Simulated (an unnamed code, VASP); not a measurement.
## Cross-check of GaN between VASP and the unnamed code

Wanted: the spread between two codes on one cell, functional and k mesh. The structure shown is the end of the unnamed-code relaxation below.

Calculated with the unnamed code; plane waves, with VASP 6.6.1 beside it; PBEsol.

**1. Starting point**

It takes space group Fm-3m (No. 225, cubic). Conventional cell: a = 4.245 Å, b = 4.245 Å, c = 4.245 Å, α = 90.00°, β = 90.00°, γ = 90.00°. Nearest to Ga lie 6 N at 2.12 Å. Nearest to N lie 6 Ga at 2.12 Å. Farther neighbours and most contacts between anions are not listed.

**2. The unnamed code: relaxation, PBEsol**

The unnamed code runs on its PAW soft_1 files.

This run makes the geometry at which the two programs are then compared.

Contents of input.yaml:

```yaml
crystal:
  lattice:
    - [0.0, 2.1100567765, 2.1100567765]
    - [2.1100567765, 0.0, 2.1100567765]
    - [2.1100567765, 2.1100567765, 0.0]
  atoms:
    - { symbol: Ga, position: [0.0, 0.0, 0.0] }
    - { symbol: "N", position: [0.5, 0.5, 0.5] }
kpoints:
  mp_grid: { grid: [11, 11, 11] }
scf:
  occupations: { method: fermi_dirac, width: 0.02 }
hamiltonian:
  xc: pbesol
  pseudopotentials: { kind: paw, paw: { folder: soft_1 }, xc_functional: pbe }
basis:
  ecutwfc: 600
output:
  forces: true
  stress: true
relax:
  f_tol: 0.005
  max_steps: 70
  cell: { stress_tol: 0.02, p_target: -4 }
```

On the command line:

```
> dft run input.yaml --threads 4 --pin off --max-ram 10240MiB --backend cpu --events-out ev --progress --plain --runs-dir out
```

Numbers of over 12 decimals in the logs are rounded to 6 here.

Output:

```text
Engine: dft, aarch64-unknown-linux-gnu
Pseudopotentials: kind: paw
Pseudopotential: Ga, paw, valence charge 13, recommended cutoff 420 eV (normal), soft_1/Ga.paw
Pseudopotential: N, paw, valence charge 5, recommended cutoff 420 eV (normal), soft_1/N.paw
Functional definition: PBEsol
  exchange = pbesol_x
  correlation = pbesol_c
Crystal: 2 atoms, lattice volume = 18.789 Å³
Basis set: ecut = 600 eV, 609 PW (Γ), exchange–correlation on 48×48×48 points (8 copies of the dense FFT grid, shifted against one another)
Bands: 13, of which v1, the nominal top of the filled ones, is band 9 counted from 1 (8 counted from 0)
Symmetry: 48 space group operations
Space group: Fm-3m (ITA 225), of the structure as read, at distance tolerance 2.7e-5 Å
k-points: 56 of 1331
Non-local potential: Ga, projectors of the file, l = 0: 2, l = 1: 2, l = 2: 3, l = 3: 1
Non-local potential: N, projectors of the file, l = 0: 2, l = 1: 2, l = 2: 1
PAW form: soft (Blöchl's): semilocal exchange-correlation on the pseudo side does not see the compensation charge
PAW frozen core: Ga, regenerated for the run's functional, and the local potential with it (the file was generated under x = pbe(κ = 0.804, μ = 0.219515), c = pbe(β = 0.066725))
PAW frozen core: N, regenerated for the run's functional, and the local potential with it (the file was generated under x = pbe(κ = 0.804, μ = 0.219515), c = pbe(β = 0.066725))
PAW one-centre angular grid: Ga, 590 points (default); XC on 64 Gauss nodes
PAW one-centre angular grid: N, 110 points (default); XC on 64 Gauss nodes
Initial density: superposition of atomic densities (chi_scale 0.1, normalization cell, long waves kept (reshape's long-wave potential 0.00 eV rms))
Initial wavefunctions: pseudopotential atomic-orbital guess
Functional: x = pbesol(κ = 0.804, μ = 0.123457), c = pbesol(β = 0.046)
SCF iter   1: F=—  HF=-4122.433313 eV  |F-HF|=—  |Δ(HF+E_count)|=         —  Δρ=1.12e-1  dr2=1.59e0  ethr=3.10e-3  ⟨swp⟩=4.4  Hψ=3593  notcnv=0
preconditioner: auto → none  [insulator: Δε(μ)=1.886 eV  Ē_g=19.352 eV  σ=0.020 eV  W_gap=1.00  n_scr=8 (ndim 8)  ℏωp=36.3 eV  f_vac=0.000  D(μ)=0.00/eV (n_scr^D=0)  ε∞_Penn≈4.5]
SCF iter   2: F=—  HF=-4122.065988 eV  |F-HF|=—  |Δ(HF+E_count)|=   3.67e-1  Δρ=4.97e-2  dr2=2.85e-1  ethr=3.10e-3  ⟨swp⟩=2.0  Hψ=1409  notcnv=0
SCF iter   3: F=—  HF=-4122.003406 eV  |F-HF|=—  |Δ(HF+E_count)|=   6.26e-2  Δρ=9.83e-3  dr2=7.18e-3  ethr=1.59e-3  ⟨swp⟩=2.2  Hψ=1111  notcnv=0
SCF iter   4: F=—  HF=-4121.998556 eV  |F-HF|=—  |Δ(HF+E_count)|=   4.85e-3  Δρ=1.29e-3  dr2=1.94e-4  ethr=3.99e-5  ⟨swp⟩=2.0  Hψ=1579  notcnv=0
SCF iter   5: F=—  HF=-4121.998205 eV  |F-HF|=—  |Δ(HF+E_count)|=   3.51e-4  Δρ=2.65e-4  dr2=6.78e-6  ethr=1.08e-6  ⟨swp⟩=2.0  Hψ=1467  notcnv=0
SCF iter   6: F=—  HF=-4121.998188 eV  |F-HF|=—  |Δ(HF+E_count)|=   1.69e-5  Δρ=1.30e-5  dr2=7.37e-9  ethr=5.56e-10  ⟨swp⟩=3.1  Hψ=3197  notcnv=0
SCF iter   7: F=-4121.998188 eV  HF=-4121.998188 eV  |F-HF|=1.12e-10  |Δ(HF+E_count)|=   2.66e-9  Δρ=1.39e-6  dr2=1.04e-10  ethr=4.09e-11  ⟨swp⟩=4.0  Hψ=2285  notcnv=0
SCF 1 converged in 7 iterations: F = -4121.998188 eV  dr2 = 1.04e-10
  greatest PAW one-centre occupation: 0.997 electrons in one spin orbital (limit 2), on the Ga atom at site 0 (counted from 0), in its partial waves of l = 2
relax step   1: F+E_penalty+E_count = -4121.99818811 eV  Δ(F+E_penalty+E_count) = +0.000e0 eV  max|allowed force component| = 5.801e-30 eV/Å  Δτ_max = 0.0000 Å  P = -0.001 GPa  Ω = 18.789 Å³  (7 SCF iters, dr2 threshold 1.00e-7 eV, accepted)
[...]
relax step   2: F+E_penalty+E_count = -4121.99662053 eV  Δ(F+E_penalty+E_count) = +1.568e-3 eV  max|allowed force component| = 9.286e-31 eV/Å  Δτ_max = 0.0000 Å  P = -2.431 GPa  Ω = 18.992 Å³  energy of the carried Pulay correction = -1.481e-5 eV  (6 SCF iters, dr2 threshold 2.00e-7 eV, accepted)
[...]
relax step   3: F+E_penalty+E_count = -4121.99395690 eV  Δ(F+E_penalty+E_count) = +2.664e-3 eV  max|allowed force component| = 3.024e-30 eV/Å  Δτ_max = 0.0000 Å  P = -3.950 GPa  Ω = 19.125 Å³  energy of the carried Pulay correction = -2.445e-5 eV  (6 SCF iters, dr2 threshold 2.00e-7 eV, accepted)
[...]
relax step   4: F+E_penalty+E_count = -4121.99384718 eV  Δ(F+E_penalty+E_count) = +1.097e-4 eV  max|allowed force component| = 2.104e-30 eV/Å  Δτ_max = 0.0000 Å  P = -3.999 GPa  Ω = 19.129 Å³  energy of the carried Pulay correction = -2.477e-5 eV  (6 SCF iters, dr2 threshold 6.24e-9 eV, accepted)
[...]
relax step   5: F+E_penalty+E_count = -4121.99387177 eV  Δ(F+E_penalty+E_count) = -2.459e-5 eV  max|allowed force component| = 3.961e-30 eV/Å  Δτ_max = 0.0000 Å  P = -3.999 GPa  Ω = 19.129 Å³  stress off target by 1.40e-3 GPa  SCF on the basis re-selected at this cell (its energy is not comparable with the rows above)  (7 SCF iters)
basis re-selected at this cell: Δ(F+E_penalty+E_count) = -2.459e-5 eV, ΔP = +0.001 GPa vs the last step (what re-selecting the basis moved, of the pressure what is left beyond the Pulay correction that the steps carried, after the strain that the cell walked since its last selection, with what the two solves' SCF thresholds leave and, on support functions, any second-order correction that the steps lacked; it is no m [...]
SCF converged after 7 iterations
Free energy (F): -4121.993872 eV
Harris-Foulkes:  -4121.993872 eV  (|F-HF|=9.09e-13)
Internal energy: -4121.993872 eV  (E = F + TS)
E sigma→0 (E₀):  -4121.993872 eV
Fermi energy:    13.111759 eV
--- Per-component energies (eV) ---
  E_band       = 41.219983
  E_kinetic    = 240.560368
  E_local      = -1141.599478  (includes V_loc(G=0)·N_el)
  E_nonlocal   = -51.876831
  E_hartree    = 782.868754
  E_xc         = -121.117417
  E_vxc        = -130.568392  (∫ρ·V_xc dr)
  E_paw        = -2083.024789  (= ΣΔE_a)
  E_vpaw       = -441.033204  (= ΣTr[D̂ρ^β])
  E_aug_tail   = 0.000013  (compensation charges beyond the density's cutoff)
  E_ewald      = -1748.695570
  E_core_change = 0.891078  (= ΣΔE_core)
  E_smearing   = -0.000000  (= −TS)
  E_closure    = 0.000000  (closes the sum)
  Σ components = -4121.993872   (vs F -4121.993872, Δ=0.00e0)
--- Forces (eV/Å), atoms counted from 1 ---
  atom   1  Ga    -0.00000000     0.00000000     0.00000000
  atom   2  N      0.00000000    -0.00000000     0.00000000
  max |Σ_I F_I| component: 6.80e-30 eV/Å
--- Stress (GPa, compression-positive) ---
       -3.998604      -0.000000      -0.000000
       -0.000000      -3.998604      -0.000000
       -0.000000      -0.000000      -3.998604
  P = ⅓ Tr σ = -3.9986 GPa (-39.986 kbar)
--- Relaxed structure (4 steps of the walk, 4 accepted, 1 SCFs on fresh bases) ---
  F+E_penalty+E_count = -4121.99387177 eV   max|allowed force component| = 3.961e-30 eV/Å   (the final SCF, on the basis selected at the relaxed cell)
  cell:  # Å, volume = 19.1294 Å³
    - [0, 2.122709, 2.122709]
    - [2.122709, 0, 2.122709]
    - [2.122709, 2.122709, 0]
  atoms:
    - { symbol: Ga, position: [0, 0, 0] }
    - { symbol: N, position: [0.5, 0.5, 0.5] }
```

Together with a second run for the bands (not shown), it took 3.1 s on 4 threads of Arm Neoverse V1, shared host.

The column dr2 measures how far the density is from self-consistency, as an energy; F and HF (Harris–Foulkes) agree once it is small.

**3. VASP: single point, PBEsol, pair 1**

The same cell, functional, mesh and smearing now go to VASP, with its own data sets.

Lines of VASP's logs that name or quote its potential files are left out.

Contents of INCAR:

```
SYSTEM = GaN
PREC = Accurate
ENCUT = 600
EDIFF = 1E-06
NELM = 120
ISMEAR = -1
SIGMA = 0.02
LREAL = .FALSE.
ALGO = Normal
GGA = PS
NBANDS = 15
LORBIT = 11
LWAVE = .FALSE.
LCHARG = .FALSE.
ISIF = 2
LASPH = .TRUE.
GGA_COMPAT = .FALSE.
EFERMI = MIDGAP
```

Contents of POSCAR:

```
GaN
1.0
    0.0000000000      2.1227086853      2.1227086853
    2.1227086853      0.0000000000      2.1227086853
    2.1227086853      2.1227086853      0.0000000000
Ga N
1 1
Direct
    0.0000000000      0.0000000000      0.0000000000
    0.5000000000      0.5000000000      0.5000000000
```

Contents of KPOINTS:

```
Automatic mesh
0
Gamma
11 11 11
0 0 0
```

PAW data sets: Ga_d and N (PBE family, release 64).

On the command line:

```
> mpirun -np 1 vasp_std
```

Output:

```text
[banner, memory and clock lines left out]
running    1 mpi-ranks, on    1 nodes
 distrk:  each k-point on    1 cores,    1 groups
 distr:  one band on    1 cores,    1 groups

 POSCAR found type information on POSCAR GaN
 POSCAR found :  2 types and       2 ions
|                                                                             |
|               ----> ADVICE to this user running VASP <----                  |
|                                                                             |
|     You enforced a specific xc type in the INCAR file but a different       |
|     [... a line on the potential file left out ...]
|     I HOPE YOU KNOW WHAT YOU ARE DOING!                                     |
|                                                                             |

 LDA part: xc-table for (Slater+PW92), standard interpolation
 POSCAR, INCAR and KPOINTS ok, starting setup
 FFT: planning ... GRIDC
 FFT: planning ... GRID_SOFT
 FFT: planning ... GRID
 WAVECAR not read
 entering main loop
       N       E                     dE             d eps       ncg     rms          rms(c)
DAV:   1     0.861680726691E+02    0.86168E+02   -0.10186E+04  1918   0.244E+03
DAV:   2    -0.790725800519E+01   -0.94075E+02   -0.87714E+02  1911   0.368E+02
DAV:   3    -0.138011215171E+02   -0.58939E+01   -0.58629E+01  1890   0.793E+01
DAV:   4    -0.138649342159E+02   -0.63813E-01   -0.63799E-01  2108   0.889E+00
DAV:   5    -0.138656448951E+02   -0.71068E-03   -0.71067E-03  1989   0.882E-01    0.677E+00
DAV:   6    -0.122987829247E+02    0.15669E+01   -0.39824E+00  2463   0.422E+01    0.236E+00
DAV:   7    -0.122802123336E+02    0.18571E-01   -0.20258E-01  1911   0.498E+00    0.148E+00
DAV:   8    -0.122601260661E+02    0.20086E-01   -0.31389E-02  2047   0.195E+00    0.469E-01
DAV:   9    -0.122586791382E+02    0.14469E-02   -0.61638E-03  2174   0.169E+00    0.106E-01
DAV:  10    -0.122586151209E+02    0.64017E-04   -0.54501E-04  2030   0.310E-01    0.299E-02
DAV:  11    -0.122586130948E+02    0.20261E-05   -0.28579E-05  2039   0.572E-02    0.707E-03
DAV:  12    -0.122586137706E+02   -0.67583E-06   -0.86387E-07  1459   0.204E-02
   1 F= -.12258614E+02 E0= -.12258614E+02  d E =-.531315E-08
```

From OUTCAR (step 3):

```text
ion  position               nearest neighbor table
   1  0.000  0.000  0.000-   2 2.12   2 2.12   2 2.12   2 2.12   2 2.12   2 2.12
   2  0.500  0.500  0.500-   1 2.12   1 2.12   1 2.12   1 2.12   1 2.12   1 2.12

  LATTYP: Found a face centered cubic cell.
 ALAT       =     4.2454173706

 Subroutine GETGRP returns: Found 48 space group operations
 (whereof 48 operations were pure point group operations)

The static configuration has the point symmetry O_h .

 Found     56 irreducible k-points:

   k-points           NKPTS =     56   k-points in BZ     NKDIM =     56   number of bands    NBANDS=     15

   dimension x,y,z NGX =    24 NGY =   24 NGZ =   24
   dimension x,y,z NGXF=    48 NGYF=   48 NGZF=   48

   ENCUT  =  600.0 eV  44.10 Ry    6.64 a.u.   6.00  6.00  6.00*2*pi/ulx,y,z

   NELECT =      18.0000    total number of electrons

 k-points in reciprocal lattice and weights: Automatic mesh
   0.00000000  0.00000000  0.00000000       0.001
   0.09090909  0.00000000  0.00000000       0.006
   0.18181818  0.00000000  0.00000000       0.006
   0.27272727  0.00000000  0.00000000       0.006
   0.36363636  0.00000000  0.00000000       0.006
   0.45454545  0.00000000  0.00000000       0.006
   0.09090909  0.09090909  0.00000000       0.005
   0.18181818  0.09090909  0.00000000       0.018
   0.27272727  0.09090909  0.00000000       0.018
[...]
-0.36363636  0.45454545  0.18181818       0.018
  -0.27272727  0.45454545  0.18181818       0.018

 average (electrostatic) potential at core
       1 -61.6671       2 -59.8935

 E-fermi :   7.9104

 k-point     1 :       0.0000    0.0000    0.0000
  band No.  band energies     occupation
    ...
      5      -6.2372      2.00000
      6      -6.2372      2.00000
      7       7.1000      2.00000
      8       7.1000      2.00000
      9       7.1000      2.00000
     10       9.6886      0.00000
     11      22.1344      0.00000
     12      22.1344      0.00000
     13      22.1344      0.00000
     14      23.1317      0.00000
    ...

 k-point     2 :       0.0909    0.0000    0.0000
  band No.  band energies     occupation
    ...
      5      -6.2479      2.00000
      6      -6.2479      2.00000
      7       6.0667      2.00000
      8       7.1173      2.00000
      9       7.1173      2.00000
     10      10.5398      0.00000
     11      19.9308      0.00000
     12      21.4330      0.00000
     13      21.4330      0.00000
     14      23.0990      0.00000
    ...

 k-point     3 :       0.1818    0.0000    0.0000
  band No.  band energies     occupation
    ...
      5      -6.2413      2.00000
      6      -6.2413      2.00000
      7       4.2518      2.00000
      8       7.1708      2.00000
      9       7.1708      2.00000
     10      11.7408      0.00000
     11      17.9464      0.00000
     12      19.8580      0.00000
     13      19.8580      0.00000
     14      22.8590      0.00000
    ...

  Total       -0.4617133     -0.4617133     -0.4617133     -0.0000000     -0.0000000      0.0000000
  in kB      -38.6706781    -38.6706781    -38.6706781     -0.0000000     -0.0000000      0.0000000
  external PRESSURE =     -38.6706781 kB  Pullay stress =       0.0000000 kB

  energy-cutoff  :      600.00
  volume of cell :       19.13
      direct lattice vectors                 reciprocal lattice vectors
     0.000000000  2.122708685  2.122708685    -0.235548101  0.235548101  0.235548101
     2.122708685  0.000000000  2.122708685     0.235548101 -0.235548101  0.235548101
     2.122708685  2.122708685  0.000000000     0.235548101  0.235548101 -0.235548101

 POSITION                                       TOTAL-FORCE (eV/Angst)
 -----------------------------------------------------------------------------------
      0.00000      0.00000      0.00000         0.000000      0.000000      0.000000
      2.12271      2.12271      2.12271         0.000000      0.000000     -0.000000
 -----------------------------------------------------------------------------------
    total drift:                                0.000000     -0.000000     -0.000000

  FREE ENERGIE OF THE ION-ELECTRON SYSTEM (eV)
  ---------------------------------------------------
  free  energy   TOTEN  =       -12.2586137706 eV

  energy  without entropy=      -12.2586137653  energy(sigma->0) =      -12.25861377

 total charge
# of ion       s       p       d       tot
------------------------------------------
    1        0.718   0.734  10.188  11.640
    2        1.233   2.456   0.000   3.689
--------------------------------------------------
tot          1.951   3.190  10.188  15.329

[... 3 further parts left out ...]
```

The run ends at a pressure of -3.87 GPa.

**4. Differences**

Known differences besides the potentials themselves: the unnamed code makes its cores anew for this functional, VASP keeps those of its PBE data sets; the unnamed code's pressure holds a Pulay correction, VASP's none. Total energies have different zeros and are not compared.

Compared:

```csv
quantity,unnamed code,VASP,difference
pressure (GPa),-4.00,-3.87,-0.13
gap on the k mesh (eV),0.582,0.571,+0.011
```

A gap on the mesh is an upper bound, since the band edges may lie between its points.

**5. The unnamed code: relaxation, PBEsol**

This run makes the geometry at which the two programs are then compared. The cell compared in this pair holds 18.06 Å³, against 19.13 Å³ for the pair before.

The structure compared here is the end of the unnamed-code relaxation.

Edit input.yaml of step 2 so:

```diff
@@ -23,2 +23,2 @@
   max_steps: 70
-  cell: { stress_tol: 0.02, p_target: -4 }
+  cell: { stress_tol: 0.02, p_target: 10 }
```

On the command line:

```
> dft run input.yaml --threads 4 --pin off --max-ram 10240MiB --backend cpu --events-out ev --progress --plain --runs-dir out
```

Output:

```text
[...]
Crystal: 2 atoms, lattice volume = 18.789 Å³
Basis set: ecut = 600 eV, 609 PW (Γ), exchange–correlation on 48×48×48 points (8 copies of the dense FFT grid, shifted against one another)
Bands: 13, of which v1, the nominal top of the filled ones, is band 9 counted from 1 (8 counted from 0)
Symmetry: 48 space group operations
[...]
k-points: 56 of 1331
[...]
-0.000000       9.992919      -0.000000
       -0.000000      -0.000000       9.992919
  P = ⅓ Tr σ = 9.9929 GPa (99.929 kbar)
--- Relaxed structure (4 steps of the walk, 4 accepted, 1 SCFs on fresh bases) ---
[...]
cell:  # Å, volume = 18.0646 Å³
    - [0, 2.082568, 2.082568]
    - [2.082568, 0, 2.082568]
    - [2.082568, 2.082568, 0]
  atoms:
    - { symbol: Ga, position: [0, 0, 0] }
    - { symbol: N, position: [0.500000, 0.500000, 0.500000] }
[key lines of the parts left out:]
SCF converged after 8 iterations
Free energy (F): -4121.976393 eV
Fermi energy:    14.322006 eV
```

Together with a second run for the bands (not shown), it took 3.2 s on 4 threads of Arm Neoverse V1, shared host.

**6. VASP: single point, PBEsol, pair 2**

The same cell, functional, mesh and smearing now go to VASP, with its own data sets.

INCAR is that of step 3.

Contents of POSCAR:

```
GaN
1.0
    0.0000000000      2.0825681871      2.0825681871
    2.0825681871      0.0000000000      2.0825681871
    2.0825681871      2.0825681871      0.0000000000
Ga N
1 1
Direct
    0.0000000000      0.0000000000      0.0000000000
    0.5000000000      0.5000000000      0.5000000000
```

KPOINTS is that of step 3.

On the command line:

```
> mpirun -np 1 vasp_std
```

Output:

```text
[banner, memory and clock lines left out]
running    1 mpi-ranks, on    1 nodes
[...]
[... a notice as in an earlier step ...]

 LDA part: xc-table for (Slater+PW92), standard interpolation
 POSCAR, INCAR and KPOINTS ok, starting setup
[...]
entering main loop
       N       E                     dE             d eps       ncg     rms          rms(c)
DAV:   1     0.832772020445E+02    0.83277E+02   -0.10208E+04  1951   0.250E+03
DAV:   2    -0.840752662738E+01   -0.91685E+02   -0.85102E+02  1890   0.362E+02
DAV:   3    -0.138627056202E+02   -0.54552E+01   -0.54291E+01  1981   0.778E+01
DAV:   4    -0.139163297285E+02   -0.53624E-01   -0.53614E-01  1989   0.828E+00
[...]
DAV:  10    -0.122375130459E+02    0.83764E-04   -0.42567E-04  2009   0.290E-01    0.132E-02
DAV:  11    -0.122375136268E+02   -0.58092E-06   -0.30719E-05  2038   0.620E-02    0.135E-02
DAV:  12    -0.122375143152E+02   -0.68841E-06   -0.42676E-07  1393   0.162E-02
   1 F= -.12237514E+02 E0= -.12237514E+02  d E =-.110844E-11
```

(Part 1 of 2 ends here.)

[Lines on the potential files, build, host, timing and source positions are cut from VASP's logs without a mark.]

[Logs are printed without paths, hosts, clocks, repeated set-up lines and the standing remarks that a program may print on its own settings, such as how far it seeks lower states.]

[Hosts, paths, dates, database ids (printed as entryN), source tags and the programs' standing remarks are cut or masked in the printed files.]

[VASP runs that did not converge can be left out without a line of their own.]
